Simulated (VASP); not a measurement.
From VASP inputs to the unnamed code: SrZrO$_{3}$ (strained cubic perovskite)

INCAR

```
SIGMA = 0.01
ENCUT = 520
METAGGA = R2SCAN
NSW = 0
NELM = 120
LASPH = .TRUE.
EDIFF = 1E-7
IBRION = -1
NBANDS = 28
ALGO = Normal
PREC = Accurate
LCHARG = .FALSE.
LWAVE = .FALSE.
ISMEAR = 0
ISIF = 2
LREAL = .FALSE.
```

KPOINTS

```
KPOINTS created by Atomic Simulation Environment
0
Gamma
6 6 6
0 0 0
```

KPOINTS_OPT

```
special points
4
Reciprocal
0.0000000000 0.0000000000 0.0000000000 1
0.0000000000 0.5000000000 0.0000000000 1
0.5000000000 0.5000000000 0.0000000000 1
0.5000000000 0.5000000000 0.5000000000 1
```

POSCAR

```
Sr Zr O
 1.0000000000000000
     4.0647142430000001    0.0000000000000000    0.0000000000000000
     0.0000000000000000    4.0647142430000001    0.0000000000000000
     0.0000000000000000    0.0000000000000000    4.1878026655999996
 Sr  Zr  O
   1   1   3
Cartesian
  0.0000000000000000  0.0000000000000000  0.0000000000000000
  2.0323571215000000  2.0323571215000000  2.0939013327999998
  2.0323571215000000  2.0323571215000000  0.0000000000000000
  2.0323571215000000  0.0000000000000000  2.0939013327999998
  0.0000000000000000  2.0323571215000000  2.0939013327999998
```

VASP ran with the recommended PBE PAW datasets (40 valence electrons in the cell).

**Question.** Translate these files to an unnamed-code input.

**Answer.** 

```yaml
crystal:
  lattice:
    - [4.064714243, 0.0, 0.0]
    - [0.0, 4.064714243, 0.0]
    - [0.0, 0.0, 4.1878026656]
  atoms:
    - { symbol: Sr, position: [0.0, 0.0, 0.0] }
    - { symbol: Zr, position: [0.5, 0.5, 0.5] }
    - { symbol: O, position: [0.5, 0.5, 0.0] }
    - { symbol: O, position: [0.5, 0.0, 0.5] }
    - { symbol: O, position: [0.0, 0.5, 0.5] }
kpoints:
  mp_grid: { grid: [6, 6, 6] }
  band_path:
    path: [[0.0, 0.0, 0.0], [0.0, 0.5, 0.0], [0.5, 0.5, 0.0], [0.5, 0.5, 0.5]]
    npoints: 1
hamiltonian:
  xc: r2scan
scf:
  occupations: { method: fixed }
  n_extra_bands: 5
output:
  forces: true
  stress: true
  eigenvalues: true
```

Other inputs would serve too.

```tsv
	VASP	unnamed code
gap between bands v and c	3.88 eV	3.90 eV
least direct gap	4.15 eV	4.17 eV
pressure	6.1 GPa	5.7 GPa
```

Each program uses its own PAW datasets. VASP's cell holds 40 valence electrons and the unnamed code's 40. The unnamed code's stress includes a Pulay correction; VASP's doesn't.

Timing: the r2SCAN single point behind this (5 atoms in its input) took 3.2 min of wall time on one MPI rank of Intel Xeon Platinum 8488C. Command: `mpirun -np 1 vasp_std`. The host was shared with other jobs.
